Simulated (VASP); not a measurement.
These are LDA (Ceperley-Alder, Perdew-Zunger), VASP's LDA PAW potentials (set 64) (plane waves; VASP) values and carry that method's errors.

The input files of a VASP run:

File KPOINTS:
```
kpoints
0
G
  14 14 14
```

### POSCAR
```
TaC
1
    0.0000000000     2.2005955087     2.2005955087
    2.2005955087     0.0000000000     2.2005955087
    2.2005955087     2.2005955087     0.0000000000
Ta C
1 1
Direct
  0.0000000000   0.0000000000   0.0000000000
  0.5000000000   0.5000000000   0.5000000000
```

### INCAR
```
# general
SYSTEM  = TaC
PREC    = Accurate
ENCUT   = 620
LREAL   = .False.
LASPH   = .True.

# electronic loop
EDIFF   = 1E-6
NELM    = 100
ALGO    = Normal
LMAXMIX = 6

# smearing
ISMEAR  = 1
SIGMA   = 0.1

# ions
IBRION  = 2
NSW     = 40
ISIF    = 3
EDIFFG  = -0.02
PSTRESS = 50

# output
LWAVE   = .False.
LCHARG  = .False.
```

POTCAR, in this order: Ta_pv C (LDA.64 set). Program: vasp_std.

The run wrote:

### OSZICAR
```
       N       E                     dE             d eps       ncg     rms          rms(c)
DAV:   1     0.861248441194E+02    0.86125E+02   -0.91061E+03  2288   0.153E+03
DAV:   2    -0.240771912898E+02   -0.11020E+03   -0.10535E+03  2653   0.346E+02
DAV:   3    -0.277151350435E+02   -0.36379E+01   -0.35378E+01  2986   0.541E+01
DAV:   4    -0.277750644652E+02   -0.59929E-01   -0.59419E-01  2696   0.594E+00
DAV:   5    -0.277759985020E+02   -0.93404E-03   -0.93345E-03  2903   0.622E-01    0.267E+01
DAV:   6    -0.243924369967E+02    0.33836E+01   -0.16025E+01  2496   0.321E+01    0.104E+01
DAV:   7    -0.243164640797E+02    0.75973E-01   -0.34131E-01  2521   0.531E+00    0.619E+00
DAV:   8    -0.242840816167E+02    0.32382E-01   -0.66670E-02  2459   0.225E+00    0.346E-01
DAV:   9    -0.242827543202E+02    0.13273E-02   -0.86658E-03  2617   0.597E-01    0.145E-01
DAV:  10    -0.242825807539E+02    0.17357E-03   -0.10638E-03  2625   0.340E-01    0.270E-02
DAV:  11    -0.242825678358E+02    0.12918E-04   -0.63435E-05  2616   0.789E-02    0.130E-02
DAV:  12    -0.242825679611E+02   -0.12526E-06   -0.19500E-06  2183   0.164E-02
   1 F= -.23617433E+02 E0= -.23617439E+02  d E =-.236174E+02
```

**OUTCAR**
```
------------------------ aborting loop because EDIFF is reached ----------------------------------------
  FORCE on cell =-STRESS in cart. coord.  units (eV):
  Direction    XX          YY          ZZ          XY          YZ          ZX
  --------------------------------------------------------------------------------------
  Total        0.6565501      0.6565501      0.6565501      0.0000000      0.0000000      0.0000000
  in kB       49.3546163     49.3546163     49.3546163      0.0000000      0.0000000      0.0000000
  external PRESSURE =      -0.6453837 kB  Pullay stress =      50.0000000 kB
  volume of cell :       21.31
      direct lattice vectors                 reciprocal lattice vectors
     0.000000000  2.200595509  2.200595509    -0.227211224  0.227211224  0.227211224
     2.200595509  0.000000000  2.200595509     0.227211224 -0.227211224  0.227211224
     2.200595509  2.200595509  0.000000000     0.227211224  0.227211224 -0.227211224
  FREE ENERGIE OF THE ION-ELECTRON SYSTEM (eV)
  ---------------------------------------------------
  free  energy   TOTEN  =       -24.2825679611 eV

  energy  without entropy=      -24.2825868178  energy(sigma->0) =      -24.28257425
  enthalpy is  TOTEN    =       -23.6174325277 eV   P V=        0.6651354334

 reached required accuracy - stopping structural energy minimisation
```
(Selected blocks of OUTCAR.)

File OUTCAR:
```
 val. band max:        8.7362532227   @ k =   0.5000   0.2143   0.0000

 cond. band min:       8.7890310427   @ k =   0.1429   0.0714   0.0000


 Fermi energy:         8.7763016396

 k-point     1 :       0.0000    0.0000    0.0000
  band No.  band energies     occupation
      1     -26.0524      2.00000
      2     -26.0524      2.00000
      3     -26.0524      2.00000
      4      -6.1967      2.00000
      5       7.2517      2.00000
      6       7.2517      2.00000
      7       7.2517      2.00000
      8       8.2205      2.00000
      9       8.2205      2.00000
     10       8.2205      2.00000
     11       9.3556     -0.00000

 k-point     2 :       0.0714    0.0000    0.0000
  band No.  band energies     occupation
      1     -26.0968      2.00000
      2     -26.0567      2.00000
      3     -26.0567      2.00000
      4      -6.0427      2.00000
      5       6.5300      2.00000
      6       6.9168      2.00000
      7       6.9168      2.00000
      8       7.7819      2.00000
      9       7.7819      2.00000
     10       8.6501      2.07051
     11      10.4287     -0.00000

 k-point     3 :       0.1429    0.0000    0.0000
  band No.  band energies     occupation
      1     -26.2196      2.00000
      2     -26.0689      2.00000
      3     -26.0689      2.00000
      4      -5.5976      2.00000
      5       5.3176      2.00000
      6       5.8671      2.00000
      7       5.8671      2.00000
      8       8.0694      2.00000
      9       8.0694      2.00000
     10       9.1280     -0.00001
     11      12.0708      0.00000

 k-point     4 :       0.2143    0.0000    0.0000
  band No.  band energies     occupation
      1     -26.3922      2.00000
      2     -26.0864      2.00000
      3     -26.0864      2.00000
      4      -4.9085      2.00000
      5       4.0219      2.00000
      6       4.8725      2.00000
      7       4.8725      2.00000
      8       8.7042      1.93418
      9       8.7042      1.93418
...
```

Unless said otherwise, spin-orbit coupling is left out, though it shifts the bands of the heavy elements here.

The compound is TaC in the rock salt structure. It was relaxed first under an external pressure of 5 GPa. The electron count is odd and the run is not spin-polarised, which forces a metal.
